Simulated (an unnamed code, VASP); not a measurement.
## ZrSe2 (1T-ZrSe2 bilayer, AB) in two plane-wave programs

Wanted: the spread between two codes on one cell, functional and k mesh. Of the first pair: The structure shown is the start of the unnamed-code relaxation below; VASP solves that cell, so the two are compared at the walk's first step.

Main program and level: unnamed code; plane waves, with VASP 6.6.1 beside it; PBE with D3(BJ).

## (1) The starting structure

The cell holds 6 atoms: 4 Se and 2 Zr. Cell: a = 3.800 Å, b = 3.800 Å, c = 51.027 Å, α = 90.0°, β = 90.0°, γ = 120.0°. Vacuum lies along c.

## (2) the unnamed code: relaxation, PBE with D3(BJ)

The unnamed code runs on its default PAW (the set named soft_2) files.

The two programs are compared at the cell with which this relaxation starts, whose forces are those of its first step.

Contents of input.yaml:

```yaml
crystal:
  lattice:
    - [3.8, 0.0, 0.0]
    - [-1.9, 3.2908965344, 0.0]
    - [0.0, 0.0, 51.026692331]
  atoms:
    - { symbol: Se, position: [0.6666666667, 0.3333333333, 0.4017505165] }
    - { symbol: Zr, position: [0.0, 0.0, 0.4356871289] }
    - { symbol: Se, position: [0.3333333333, 0.6666666667, 0.4696237414] }
    - { symbol: Se, position: [0.0, 0.0, 0.5303762586] }
    - { symbol: Zr, position: [0.3333333333, 0.6666666667, 0.5643128711] }
    - { symbol: Se, position: [0.6666666667, 0.3333333333, 0.5982494835] }
  periodic: [true, true, false]
kpoints:
  mp_grid: { grid: [12, 12, 1] }
hamiltonian:
  xc: pbe
  dispersion: d3bj
scf:
  occupations: { method: fermi_dirac, width: 0.05 }
  convergence: { dr2_threshold: 1.0e-09 }
relax:
  f_tol: 0.004
  max_steps: 90
  cell: {}
output:
  write_potential: true
  write_density: true
  volumetric_format: npy
```

Command:

```bash
$ dft run input.yaml --threads 4 --pin off --max-ram 12288MiB --backend cpu --events-out ev --progress --plain --runs-dir out
```

Numbers of over 12 decimals in the logs are rounded to 6 here.

Log:

```text
Warning: relax.cell: scf.convergence.dr2_threshold = 1e-9 eV is looser than the 1.4960041513e-10 eV advised for a relaxation that steers and ends on the stress (1e-10 eV for each atom of the cell: 6, times the square of relax.cell.stress_2d_tol = 0.05 N/m over 20.0 Å (the atoms' height at the walk's start and 5 Å past either face), 2.497e-2 GPa, over a crystal's default 0.05). What an SCF threshold leaves in a stress goes as its square root, and in the free energy as the threshold itself, and one threshold admits the most on a small cell: [figures from the program's tests cut] Set scf.convergence.dr2_threshold to 1.4960041513e-10 eV or tighter. [rest of the remark cut]
Engine: dft, aarch64-unknown-linux-gnu
Pseudopotentials: kind: paw
Pseudopotential: Se, paw, valence charge 16, recommended cutoff 420 eV (normal), Se.paw
Pseudopotential: Zr, paw, valence charge 12, recommended cutoff 420 eV (normal), Zr.paw
Functional definition: PBE
  parameter kappa = 0.804
  parameter beta = 0.066725
  exchange = pbe_x(kappa = kappa, mu = beta*pi^2/3)
  correlation = pbe_c(beta = beta)
Crystal: 6 atoms, lattice volume = 638.110 Å³
Basis set: ecut = 420 eV, 12483 PW (Γ), exchange–correlation on 54×54×720 points (8 copies of the dense FFT grid, shifted against one another)
Bands: 53, of which v1, the nominal top of the filled ones, is band 44 counted from 1 (43 counted from 0)
Symmetry: 12 space group operations
Space group: P-3m1 (ITA 164), of the structure as read, at distance tolerance 8.6e-5 Å
k-points: 19 of 144
Non-local potential: Se, projectors of the file, l = 0: 2, l = 1: 2, l = 2: 3, l = 3: 1
Non-local potential: Zr, projectors of the file, l = 0: 3, l = 1: 2, l = 2: 2, l = 3: 2
PAW form: soft (Blöchl's): semilocal exchange-correlation on the pseudo side does not see the compensation charge
PAW one-centre angular grid: Se, 590 points (default); XC on 64 Gauss nodes
PAW one-centre angular grid: Zr, 590 points (default); XC on 64 Gauss nodes
Initial density: superposition of atomic densities (neutral atoms: chi_scale 0, normalization atom), corrected by the library's trained network
Initial wavefunctions: pseudopotential atomic-orbital guess
Functional: x = pbe(κ = 0.804, μ = 0.219515), c = pbe(β = 0.066725)
SCF iter   1: F=—  HF=-30253.530888 eV  |F-HF|=—  |Δ(HF+E_count)|=         —  Δρ=6.26e-4  dr2=7.86e-3  ethr=1.77e-3  ⟨swp⟩=11.2  Hψ=4567  notcnv=0  defer=12
preconditioner: auto → LDOS  [metal: Δε(μ)=0.090 eV  Ē_g=7.187 eV  σ=0.050 eV  W_gap=0.39  n_scr=72 (ndim 8)  ℏωp=8.3 eV  f_vac=0.735  D(μ)=0.61/eV (n_scr^D=6)  β→1.0]
SCF iter   2: F=—  HF=-30253.535810 eV  |F-HF|=—  |Δ(HF+E_count)|=   4.92e-3  Δρ=8.58e-4  dr2=5.22e-2  ethr=8.93e-6  ⟨swp⟩=4.0  Hψ=2732  notcnv=0  defer=46
SCF iter   3: F=—  HF=-30253.530239 eV  |F-HF|=—  |Δ(HF+E_count)|=   5.57e-3  Δρ=2.45e-4  dr2=1.81e-3  ethr=8.93e-6  ⟨swp⟩=2.8  Hψ=1507  notcnv=0  defer=46
SCF iter   4: F=—  HF=-30253.530051 eV  |F-HF|=—  |Δ(HF+E_count)|=   1.88e-4  Δρ=7.69e-5  dr2=1.38e-4  ethr=2.06e-6  ⟨swp⟩=2.7  Hψ=1384  notcnv=0  defer=46
SCF iter   5: F=—  HF=-30253.530027 eV  |F-HF|=—  |Δ(HF+E_count)|=   2.42e-5  Δρ=3.74e-5  dr2=4.07e-5  ethr=1.57e-7  ⟨swp⟩=3.0  Hψ=1608  notcnv=0  defer=46
SCF iter   6: F=—  HF=-30253.530011 eV  |F-HF|=—  |Δ(HF+E_count)|=   1.67e-5  Δρ=1.11e-5  dr2=1.84e-6  ethr=4.63e-8  ⟨swp⟩=2.8  Hψ=1326  notcnv=0  defer=46
SCF iter   7: F=—  HF=-30253.530059 eV  |F-HF|=—  |Δ(HF+E_count)|=   4.82e-5  Δρ=3.57e-6  dr2=3.15e-7  ethr=2.10e-9  ⟨swp⟩=2.7  Hψ=1469  notcnv=0  defer=46
SCF iter   8: F=—  HF=-30253.530059 eV  |F-HF|=—  |Δ(HF+E_count)|=   4.13e-8  Δρ=7.15e-7  dr2=4.83e-9  ethr=3.58e-10  ⟨swp⟩=3.3  Hψ=1609  notcnv=0  defer=46
SCF iter   9: F=-30253.530059 eV  HF=-30253.530059 eV  |F-HF|=5.69e-9  |Δ(HF+E_count)|=   1.61e-8  Δρ=2.27e-7  dr2=5.04e-10  ethr=1.14e-12  ⟨swp⟩=11.4  Hψ=7163  notcnv=0
SCF 1 converged in 9 iterations: F = -30253.530059 eV  dr2 = 5.04e-10
  greatest PAW one-centre occupation: 1.000 electrons in one spin orbital (limit 2), on the Se atom at site 3 (counted from 0), in its partial waves of l = 2
relax step   1: F+E_penalty+E_count = -30253.53005881 eV  Δ(F+E_penalty+E_count) = +0.000e0 eV  max|allowed force component| = 1.418e0 eV/Å  Δτ_max = 0.0000 Å  P = -7.690 N/m  Ω = 638.110 Å³  fix = [c, alpha, beta]  reactions: c -0.000 N/m  (9 SCF iters, accepted)
[...]
relax step   6: F+E_penalty+E_count = -30254.02793575 eV  Δ(F+E_penalty+E_count) = -3.647e-5 eV  max|allowed force component| = 3.098e-3 eV/Å  Δτ_max = 0.0040 Å  P = -0.007 N/m  Ω = 620.954 Å³  energy of the carried Pulay correction = +3.523e-4 eV  fix = [c, alpha, beta]  reactions: c -0.000 N/m  (8 SCF iters, accepted)
[...]
relax step   7: F+E_penalty+E_count = -30254.02753322 eV  Δ(F+E_penalty+E_count) = +4.025e-4 eV  max|allowed force component| = 3.092e-3 eV/Å  Δτ_max = 0.0000 Å  P = -0.005 N/m  Ω = 620.954 Å³  fix = [c, alpha, beta]  reactions: c -0.000 N/m  stress off target by 4.60e-3 N/m on what of the cell is left free  SCF on the basis re-selected at this cell (its energy is not comparable with the rows above)  (6 SCF iters)
basis re-selected at this cell: Δ(F+E_penalty+E_count) = +4.025e-4 eV, ΔP = +0.002 N/m vs the last step (what re-selecting the basis moved, of the pressure what is left beyond the Pulay correction that the steps carried, after the strain that the cell walked since its last selection, with what the two solves' SCF thresholds leave and, on support functions, any second-order correction that the steps lacked; it is no m [...]
SCF converged after 6 iterations
Free energy (F): -30254.027533 eV
Harris-Foulkes:  -30254.027533 eV  (|F-HF|=2.29e-10)
Internal energy: -30254.025625 eV  (E = F + TS)
E sigma→0 (E₀):  -30254.026579 eV
Entropy (-TS):   -0.001908 eV (-0.318 meV/atom)
Fermi energy:    -5.406274 eV
--- Per-component energies (eV) ---
  E_band       = -3046.214368
  E_kinetic    = 1141.204984
  E_local      = -517934.322827  (includes V_loc(G=0)·N_el)
  E_nonlocal   = -2228.181521
  E_hartree    = 258016.608330
  E_xc         = -742.624831
  E_vxc        = -777.589548  (∫ρ·V_xc dr)
  E_paw        = -13550.493539  (= ΣΔE_a)
  E_vpaw       = 719.461813  (= ΣTr[D̂ρ^β])
  E_aug_tail   = -0.002320  (compensation charges beyond the density's cutoff)
  E_ewald      = 245045.756077
  E_disp       = -1.969978  (pairwise vdW)
  E_smearing   = -0.001908  (= −TS)
  E_closure    = -0.000000  (closes the sum)
  Σ components = -30254.027533   (vs F -30254.027533, Δ=0.00e0)
--- Forces (eV/Å), atoms counted from 1 ---
  atom   1  Se     0.00000000     0.00000000     0.00161408
  atom   2  Zr     0.00000000    -0.00000000    -0.00309239
  atom   3  Se     0.00000000    -0.00000000     0.00092213
  atom   4  Se     0.00000000     0.00000000    -0.00092213
  atom   5  Zr     0.00000000     0.00000000     0.00309239
  atom   6  Se     0.00000000    -0.00000000    -0.00161408
  max |Σ_I F_I| component: 1.08e-18 eV/Å
--- 2D stress c σ (N/m, compression-positive) ---
       -0.004604       0.000000      -0.000000
       -0.000000      -0.004604       0.000000
       -0.000000       0.000000      -0.000000
  P = ½ c Tr σ = -0.0046 N/m
--- Band table (eV; the first three rows and the last of 19) ---
  k-point 0: bands = [... 40 lower, -5.5870, -5.5870, -5.4895, -5.4895, -4.4243, -4.4243, -4.4124, -4.4124, ... 5 higher]
  k-point 1: bands = [... 40 lower, -6.0866, -6.0325, -5.8516, -5.7526, -4.3765, -4.3283, -4.1511, -4.1118, ... 5 higher]
  k-point 2: bands = [... 40 lower, -6.5308, -6.2696, -6.1648, -6.0295, -4.5450, -4.4365, -3.6906, -3.6329, ... 5 higher]
  k-point 18: bands = [... 40 lower, -7.7410, -7.7245, -7.3390, -7.3390, -3.6116, -3.6116, -3.2402, -3.1109, ... 5 higher]
  the weakly bound empty levels are not read free of the cell's end (no_gap_told)
--- Relaxed structure (6 steps of the walk, 5 accepted, 1 SCFs on fresh bases) ---
  F+E_penalty+E_count = -30254.02753322 eV   max|allowed force component| = 3.092e-3 eV/Å   (the final SCF, on the basis selected at the relaxed cell)
  cell:  # Å, volume = 620.9538 Å³
    - [3.748570, 0.0, 0]
    - [-1.874285, 3.246357, 0]
    - [0, 0, 51.026692331]
  atoms:
    - { symbol: Se, position: [0.666667, 0.333333, 0.407509] }
    - { symbol: Zr, position: [5.3612004365565136e-18, 0, 0.438801] }
    - { symbol: Se, position: [0.333333, 0.666667, 0.470016] }
    - { symbol: Se, position: [-6.757607572373702e-19, 0, 0.529984] }
    - { symbol: Zr, position: [0.333333, 0.666667, 0.561199] }
    - { symbol: Se, position: [0.666667, 0.333333, 0.592491] }
```

It took 86 s on 4 threads of Arm Neoverse V1, shared host; peak memory 1.5 GiB.

## (3) VASP: single point, PBE with D3(BJ), start cell, pair 1

The same cell, functional, mesh and smearing now go to VASP, with its own data sets.

Lines of VASP's logs that name or quote its potential files are left out.

Contents of INCAR:

```
SYSTEM = ZrSe2
PREC = Accurate
ENCUT = 400
EDIFF = 1E-06
NELM = 120
ISMEAR = -1
SIGMA = 0.05
LREAL = .FALSE.
ALGO = Normal
GGA = PE
IVDW = 12
NBANDS = 30
LASPH = .TRUE.
LORBIT = 11
LWAVE = .FALSE.
LCHARG = .FALSE.
ISIF = 2
LDIPOL = .TRUE.
IDIPOL = 3
DIPOL = 0.5 0.5 0.5
LVHAR = .TRUE.
GGA_COMPAT = .FALSE.
EFERMI = MIDGAP
NELMDL = -8
KPAR = 2
```

Contents of POSCAR:

```
ZrSe2
1.0
    3.8000000000      0.0000000000      0.0000000000
   -1.9000000000      3.2908970000      0.0000000000
    0.0000000000      0.0000000000     51.0266920000
Se Zr
4 2
Direct
    0.6666667173      0.3333334346      0.4017505191
    0.3333332827      0.6666665654      0.4696237412
    0.0000000000      0.0000000000      0.5303762588
    0.6666667173      0.3333334346      0.5982494809
    0.0000000000      0.0000000000      0.4356871302
    0.3333332827      0.6666665654      0.5643128698
```

Contents of KPOINTS:

```
Automatic mesh
0
Gamma
12 12 1
0 0 0
```

PAW data sets: Se and Zr_sv (PBE family, release 64).

Command:

```bash
$ mpirun -np 2 vasp_std
```

Log:

```text
[banner, memory and clock lines left out]
running    2 mpi-ranks, on    1 nodes
 distrk:  each k-point on    1 cores,    2 groups
 distr:  one band on    1 cores,    1 groups

 POSCAR found type information on POSCAR SeZr
 POSCAR found :  2 types and       6 ions
 LDA part: xc-table for (Slater+PW92), standard interpolation
|                                                                             |
|           W    W    AA    RRRRR   N    N  II  N    N   GGGG   !!!           |
|           W    W   A  A   R    R  NN   N  II  NN   N  G    G  !!!           |
|           W    W  A    A  R    R  N N  N  II  N N  N  G       !!!           |
|           W WW W  AAAAAA  RRRRR   N  N N  II  N  N N  G  GGG   !            |
|           WW  WW  A    A  R   R   N   NN  II  N   NN  G    G                |
|           W    W  A    A  R    R  N    N  II  N    N   GGGG   !!!           |
|                                                                             |
|     One of the lattice vectors is very long (>50 A), but AMIN is rather     |
|     large. This can spoil convergence since charge sloshing might occur     |
|     along the long lattice vector. If problems with convergence are         |
|     observed, try to decrease AMIN to a smaller value (e.g. 0.01).          |
|     Note: This warning only applies if the self-consistency cycle is        |
|     used.                                                                   |
|                                                                             |

 POSCAR, INCAR and KPOINTS ok, starting setup
 FFT: planning ... GRIDC
 FFT: planning ... GRID_SOFT
 FFT: planning ... GRID
 WAVECAR not read
 entering main loop
       N       E                     dE             d eps       ncg     rms          rms(c)
DAV:   1     0.403020968717E+03    0.40302E+03   -0.16893E+04  1412   0.965E+02
DAV:   2     0.133171276270E+02   -0.38970E+03   -0.38117E+03  1638   0.251E+02
DAV:   3    -0.380605565348E+02   -0.51378E+02   -0.50996E+02  1550   0.894E+01
DAV:   4    -0.424705031339E+02   -0.44099E+01   -0.44005E+01  1978   0.211E+01
DAV:   5    -0.425474355575E+02   -0.76932E-01   -0.76887E-01  1588   0.299E+00
DAV:   6    -0.425494643357E+02   -0.20288E-02   -0.20286E-02  1728   0.488E-01
DAV:   7    -0.425495300088E+02   -0.65673E-04   -0.65669E-04  1676   0.827E-02
DAV:   8    -0.425495341113E+02   -0.41025E-05   -0.41026E-05  1682   0.182E-02    0.153E+01
DAV:   9    -0.389144347396E+02    0.36351E+01   -0.16109E+01  1254   0.163E+01    0.647E+00
DAV:  10    -0.387692927028E+02    0.14514E+00   -0.18978E+00  1536   0.562E+00    0.261E+00
DAV:  11    -0.387639087863E+02    0.53839E-02   -0.28270E-01  1602   0.236E+00    0.102E+00
DAV:  12    -0.387651391823E+02   -0.12304E-02   -0.21095E-02  1452   0.901E-01    0.337E-01
DAV:  13    -0.387646496598E+02    0.48952E-03   -0.37512E-03  1682   0.374E-01    0.811E-02
DAV:  14    -0.387643902779E+02    0.25938E-03   -0.83372E-04  1502   0.153E-01    0.365E-02
[...]
DAV:  20    -0.387646552153E+02   -0.31437E-04   -0.12243E-06   916   0.464E-03    0.157E-03
DAV:  21    -0.387647005979E+02   -0.45383E-04   -0.12830E-06   890   0.333E-03    0.743E-04
DAV:  22    -0.387647179156E+02   -0.17318E-04   -0.48484E-07   822   0.194E-03    0.587E-04
DAV:  23    -0.387647285101E+02   -0.10595E-04   -0.13877E-07   716   0.121E-03    0.406E-04
DAV:  24    -0.387647406015E+02   -0.12091E-04   -0.37077E-07   776   0.143E-03    0.199E-04
DAV:  25    -0.387647431039E+02   -0.25024E-05   -0.72205E-08   660   0.775E-04    0.135E-04
DAV:  26    -0.387647453889E+02   -0.22850E-05   -0.86188E-08   730   0.646E-04    0.871E-05
DAV:  27    -0.387647458352E+02   -0.44636E-06   -0.15749E-08   606   0.405E-04
   1 F= -.40602267E+02 E0= -.40599643E+02  d E =-.524796E-02
```

(Continued in part 2 of 2.)

[Lines on the potential files, build, host, timing and source positions are cut from VASP's logs without a mark.]

[Logs are printed without paths, hosts, clocks, repeated set-up lines and the standing remarks that a program may print on its own settings, such as how far it seeks lower states.]

[Hosts, paths, dates, database ids (printed as entryN), source tags and the programs' standing remarks are cut or masked in the printed files.]

[VASP runs that did not converge can be left out without a line of their own.]
